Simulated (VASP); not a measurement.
A run of VASP 6.6.1 is set up as follows.

File INCAR:

```
  PREC = Accurate
  ENCUT = 520
  EDIFF = 1E-6
  ISMEAR = -1
  SIGMA = 0.1
  LREAL = False
  LASPH = True
  NELM = 100
  ALGO = Fast
  ISIF = 2
  LWAVE = False
  LCHARG = False
  GGA = PE
  NBANDS = 30
```

KPOINTS

```
Automatic mesh
0
Gamma
  3 3 3
```

POSCAR

```
Au3S2
1.0
    4.9235990000     -0.0596210000     -0.0425460000
   -0.0596210000      4.8266740000     -0.0083630000
   -0.0425460000     -0.0083630000      4.9186010000
S Au
2 3
Direct
    1.0890581991     -0.1105020155     -0.1520918363
    0.3909395692      0.5933929413      0.6000327044
    0.2655208155      0.2035431360      0.2528692772
    0.7649102819      0.7697109248      0.2744221305
    0.7284074656      0.2660431762      0.7428314968
```

Potentials or basis: VASP PAW PBE potentials, release 64 (S, Au).

The run is started by

```console
$ cat potpaw_PBE.64/S/POTCAR potpaw_PBE.64/Au/POTCAR > POTCAR
$ mpirun -np 1 vasp_std > vasp.out
```

Task: Estimate the largest force.

Result: 2.753 eV/Å.

Task: Estimate the band gap on the k mesh.

Result: None (metal or under the smearing width).

Forces on the atoms (eV/Å):
```
S   -1.352  1.382  1.959
S    1.328 -1.226 -1.575
Au  -0.042  0.007 -0.296
Au  -0.184  0.193 -0.223
Au   0.250 -0.357  0.136
```

Caveat: the k mesh is coarse (spacing up to 0.43 Å⁻¹), so the values aren't converged. The run has no spin-orbit coupling, so splittings on Au are missing.

Run time: the PBE single point behind this (5 atoms in its input) took 30 s of wall time on one MPI rank of Intel Xeon Platinum 8488C (Sapphire Rapids). The host was shared, so the time is rough.
